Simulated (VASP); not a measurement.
Input:

```
AlB2
1.0
    1.49296    -2.58588     0.00000
    1.49296     2.58588     0.00000
    0.00000     0.00000     3.24412
Al B
1 2
Direct
  0.00000   0.00000   0.00000
  0.33333   0.66667   0.50000
  0.66667   0.33333   0.50000
```

These are r2SCAN meta-GGA, VASP's PBE PAW potentials (set 64) (plane waves; VASP 6.6.1) values and carry that method's errors. Settings: 600 eV cut-off, 12×12×10 Γ-centred mesh, first-order Methfessel-Paxton smearing of 0.10 eV, potentials Al B.

Question: What does the run give for the energy per atom (σ→0), pressure, band gap (on the k-mesh) with the smallest direct gap where there is one?

Answer: 
```json
{
  "band gap (on the k-mesh)": "none (metal, semimetal or under 0.01 eV)",
  "energy per atom (σ→0)": "-7.191 eV/atom",
  "pressure": "1.90 GPa"
}
```

Only differences to runs with the same potentials and settings are physical.

The compound is AlB2 in the AlB2 type structure. It was relaxed first under an external pressure of 2 GPa. The electron count is odd and the run is not spin-polarised, which forces a metal.
